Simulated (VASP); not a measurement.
The input files of a VASP run:

**POSCAR**
```
AsPt
1
    3.4639990000     0.0000000000     0.0000000000
   -1.7320000000     2.9999110000     0.0000000000
    0.0000000000     0.0000000000     3.3806920000
Pt As
1 1
Direct
  0.0000000000   0.0000000000   0.0000000000
  0.6666670000   0.3333330000   0.5000000000
```

**INCAR**
```
SYSTEM = AsPt
PREC = Accurate
ENCUT = 400
EDIFF = 1E-6
NELM = 100
ALGO = Normal
LREAL = .FALSE.
LASPH = .TRUE.
ISMEAR = 0
SIGMA = 0.05
GGA = PE
LMAXMIX = 6
LWAVE = .FALSE.
LCHARG = .FALSE.
ISIF = 2
```

KPOINTS:
```
Automatic mesh
0
Monkhorst-Pack
7 6 3
0 0 0
```

POTCAR, in this order: Pt As (PBE.64 set). Program: vasp_std.

The run wrote:

**standard output**
```
 POSCAR found type information on POSCAR PtAs
 POSCAR found :  2 types and       2 ions
 Reading from existing POTCAR
 Reading from existing POTCAR
 LDA part: xc-table for (Slater+PW92), standard interpolation

 -----------------------------------------------------------------------------
|                                                                             |
|           W    W    AA    RRRRR   N    N  II  N    N   GGGG   !!!           |
|           W    W   A  A   R    R  NN   N  II  NN   N  G    G  !!!           |
|           W    W  A    A  R    R  N N  N  II  N N  N  G       !!!           |
|           W WW W  AAAAAA  RRRRR   N  N N  II  N  N N  G  GGG   !            |
|           WW  WW  A    A  R   R   N   NN  II  N   NN  G    G                |
|           W    W  A    A  R    R  N    N  II  N    N   GGGG   !!!           |
|                                                                             |
|     Your reciprocal lattice and k-lattice belong to different lattice       |
|     classes:                                                                |
|                                                                             |
|        The reciprocal lattice is hexagonal,                                 |
|        whereas your k-lattice is simple monoclinic.                         |
|                                                                             |
|     Results are often still useful ...                                      |
|                                                                             |
 -----------------------------------------------------------------------------

 POSCAR, INCAR and KPOINTS ok, starting setup
 WAVECAR not read
 entering main loop
       N       E                     dE             d eps       ncg     rms          rms(c)
DAV:   1     0.471017367322E+02    0.47102E+02   -0.58330E+03  1012   0.929E+02
DAV:   2    -0.944971783309E+01   -0.56551E+02   -0.52675E+02  1058   0.190E+02
DAV:   3    -0.110950890437E+02   -0.16454E+01   -0.16155E+01  1077   0.314E+01
DAV:   4    -0.111083753332E+02   -0.13286E-01   -0.13282E-01  1023   0.308E+00
DAV:   5    -0.111085128746E+02   -0.13754E-03   -0.13753E-03  1086   0.329E-01    0.100E+01
DAV:   6    -0.108613063096E+02    0.24721E+00   -0.14455E+00   972   0.118E+01    0.568E+00
DAV:   7    -0.108199483235E+02    0.41358E-01   -0.14577E-01   942   0.392E+00    0.328E+00
DAV:   8    -0.108096338246E+02    0.10314E-01   -0.26709E-02  1047   0.147E+00    0.220E-01
DAV:   9    -0.108092747492E+02    0.35908E-03   -0.10403E-03   972   0.286E-01    0.132E-01
DAV:  10    -0.108092155928E+02    0.59156E-04   -0.46003E-04  1002   0.151E-01    0.149E-02
DAV:  11    -0.108092174528E+02   -0.18600E-05   -0.99614E-06  1041   0.289E-02    0.732E-03
DAV:  12    -0.108092181472E+02   -0.69437E-06   -0.17075E-06   783   0.111E-02
   1 F= -.10809218E+02 E0= -.10807210E+02  d E =-.401706E-02
```

File OUTCAR:
```
------------------------ aborting loop because EDIFF is reached ----------------------------------------
  FORCE on cell =-STRESS in cart. coord.  units (eV):
  Direction    XX          YY          ZZ          XY          YZ          ZX
  --------------------------------------------------------------------------------------
  Total        1.7672953      1.7672952     -0.2126915     -0.0000003      0.0000000     -0.0000000
  in kB       80.5986892     80.5986821     -9.6999364     -0.0000134      0.0000000     -0.0000000
  external PRESSURE =      50.4991450 kB  Pullay stress =       0.0000000 kB
  volume of cell :       35.13
      direct lattice vectors                 reciprocal lattice vectors
     3.463999000  0.000000000  0.000000000     0.288683686  0.166671659  0.000000000
    -1.732000000  2.999911000  0.000000000     0.000000000  0.333343223  0.000000000
     0.000000000  0.000000000  3.380692000     0.000000000  0.000000000  0.295797428
 POSITION                                       TOTAL-FORCE (eV/Angst)
 -----------------------------------------------------------------------------------
      0.00000      0.00000      0.00000        -0.000000      0.000000      0.000000
      1.73200      0.99997      1.69035         0.000000      0.000000      0.000000
 -----------------------------------------------------------------------------------
    total drift:                               -0.000253      0.000145      0.000000
  FREE ENERGIE OF THE ION-ELECTRON SYSTEM (eV)
  ---------------------------------------------------
  free  energy   TOTEN  =       -10.8092181472 eV

  energy  without entropy=      -10.8052010860  energy(sigma->0) =      -10.80720962
```
(Selected blocks of OUTCAR.)

Problem. Read input and log: which fault does this run have?
A) selective dynamics freezes every atom
B) the lattice vectors form a left-handed set
C) ICHARG = 11 asks for a fixed density, but there is no CHGCAR
D) the mesh has unequal divisions along equivalent axes and breaks the lattice's symmetry

Solution. D, the mesh has unequal divisions along equivalent axes and breaks the lattice's symmetry. The run ends without an error. Against the sound run, the energy per atom (σ→0) decreases by 0.050 eV/atom; the pressure falls by 0.65 GPa. These shifts don't come from the broken symmetry alone: the faulty mesh also has only 3 divisions along c, against 6 in the sound run, and misses Γ.

To mend it, correct KPOINTS.
File KPOINTS:
```
Automatic mesh
0
Gamma
7 7 6
0 0 0
```
The mended run (PBE GGA, plane waves, VASP's PBE PAW potentials (set 64)) converges, and its OSZICAR ends with
```
   1 F= -.10708010E+02 E0= -.10707459E+02  d E =-.110142E-02
```

The structure was generated: AsPt was put into the WC type (P-6m2), which need not be its known phase. The cell was not relaxed at this level. The electron count is odd and the run is not spin-polarised, which forces a metal.
